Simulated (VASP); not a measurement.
VASP runs on CdS (zinc blende) share one base input (PBE GGA, plane waves, VASP's PBE PAW potentials (set 64)) and change the settings named in each case.

POSCAR:
```
CdS
1
    0.0000000000     2.9100000000     2.9100000000
    2.9100000000     0.0000000000     2.9100000000
    2.9100000000     2.9100000000     0.0000000000
Cd S
1 1
Direct
  0.0000000000   0.0000000000   0.0000000000
  0.2500000000   0.2500000000   0.2500000000
```

**KPOINTS**
```
Automatic mesh
0
Gamma
7 7 7
0 0 0
```

### INCAR
```
ALGO  =  Normal
EDIFF  =  1E-6
ENCUT  =  400
GGA  =  PE
ISIF  =  2
ISMEAR  =  0
LASPH  =  .True.
LCHARG  =  .False.
LMAXMIX  =  4
LREAL  =  .False.
LWAVE  =  .False.
NELM  =  100
PREC  =  Accurate
SIGMA  =  0.05
SYSTEM  =  CdS
```

POTCAR, in this order: Cd S (PBE.64 set). Program: vasp_std.

```csv
change,pressure (GPa),electronic steps
base run,3.25,14
EDIFF = 1E-2,0.93,8
EDIFF = 1E-3,3.34,9
EDIFF = 1E-4,3.09,11
EDIFF = 1E-5,3.26,12
EDIFF = 1E-8,3.25,17
```

The cell is the same in every run, so the pressures differ only by how far the electronic loop was converged.

At EDIFF = 1E-2 the loop stops too early for the stress: 0.93 GPa is an unconverged value, against 3.25 GPa at 1E-6 and 1E-8. 

Left out are runs that ran out of time, are held back, or changed the cell or the kind of run, fixed moments of cells without a moment, rows past the twelfth, gaps on odd meshes, pressures of charged cells and columns that move by less than the noise.

The compound is CdS in the zinc blende structure, a metastable form; wurtzite is the usual one. The cell was not relaxed at this level.
